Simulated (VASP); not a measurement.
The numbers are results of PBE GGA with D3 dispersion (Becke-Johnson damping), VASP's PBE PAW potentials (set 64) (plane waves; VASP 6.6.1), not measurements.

Input for VASP

File POSCAR:
```
WSe2 on Cu
1
    6.5600000000     0.0000000000     0.0000000000
   -3.2800000000     5.6811260000     0.0000000000
    0.0000000000     0.0000000000    27.4963830000
Cu W Se
28 4 8
Direct
  0.0000000000   1.0000000000   0.2772492511
  0.1904704453   0.2388892941   0.3531282897
  0.2391991568   0.0483602515   0.4285532490
  0.0000000000   1.0000000000   0.5031340129
  0.1430170981   0.4287678673   0.2764681474
  0.3333330000   0.6666670000   0.3529355763
  0.3819046660   0.4779339936   0.4291293320
  0.1437272389   0.4253569679   0.5057520007
  0.2857507693   0.8569829019   0.2764681474
  0.4762442871   0.0948233910   0.3525109863
  0.5220660064   0.9039706724   0.4291293320
  0.2816297291   0.8562727611   0.5057520007
  0.4280929269   0.2854648781   0.2764658930
  0.6185791039   0.5237557129   0.3525109863
  0.6666670000   0.3333330000   0.4273885520
  0.4314250844   0.2885247487   0.5034476743
  0.5712321327   0.7142492307   0.2764681474
  0.7611107059   0.9515811513   0.3531282897
  0.8091610948   0.7608008432   0.4285532490
  0.5746430321   0.7183702709   0.5057520007
  0.7145351219   0.1426280489   0.2764658930
  0.9051766090   0.3814208961   0.3525109863
  0.9516397485   0.1908389052   0.4285532490
  0.7114752513   0.1429003357   0.5034476743
  0.8573719511   0.5719070731   0.2764658930
  0.0484188487   0.8095295547   0.3531282897
  0.0960293276   0.6180953340   0.4291293320
  0.8570996643   0.5685749156   0.5034476743
  0.3339942319   0.1678813920   0.6568016612
  0.3333330000   0.6666670000   0.6572716700
  0.8321186080   0.1661138398   0.6568016612
  0.8338861602   0.6660057681   0.6568016612
  0.1656206770   0.3327203375   0.7181683814
  0.1651083398   0.3347633543   0.5954009915
  0.1671006606   0.8343793230   0.7181683814
  0.1696560146   0.8348916602   0.5954009915
  0.6666670000   0.3333330000   0.7181190813
  0.6666670000   0.3333330000   0.5946160368
  0.6672796625   0.8328993394   0.7181683814
  0.6652366457   0.8303439854   0.5954009915
```

### KPOINTS
```
Automatic mesh
0
Gamma
4 4 1
0 0 0
```

INCAR:
```
SYSTEM = WSe2 on Cu
PREC = Normal; ENCUT = 350; LREAL = Auto
LASPH = .TRUE.; SYMPREC = 1E-4
EDIFF = 1E-6; NELM = 100; NELMIN = 4
ALGO = Normal; LMAXMIX = 6
ISMEAR = 1; SIGMA = 0.1
GGA = PE; IVDW = 12
LWAVE = .FALSE.; LCHARG = .FALSE.; LORBIT = 11
LVHAR = .TRUE.
DIPOL = 0.5 0.5 0.5
LDIPOL = .TRUE.; IDIPOL = 3
```

POTCAR, in this order: Cu W Se (PBE.64 set). Program: vasp_std. Read from the step before: WAVECAR.

**Question.** What will the output report for the number of irreducible k-points (NKPTS), largest plane-wave count, number of space-group operations, FFT grid (NGX, NGY, NGZ)?

**Answer.** 
The number of irreducible k-points (NKPTS) is 4, the largest plane-wave count is 15264 and the number of space-group operations comes out as 3. The FFT grid (NGX, NGY, NGZ) is 30 × 30 × 126.

The cell is a stack of two materials on one in-plane lattice.
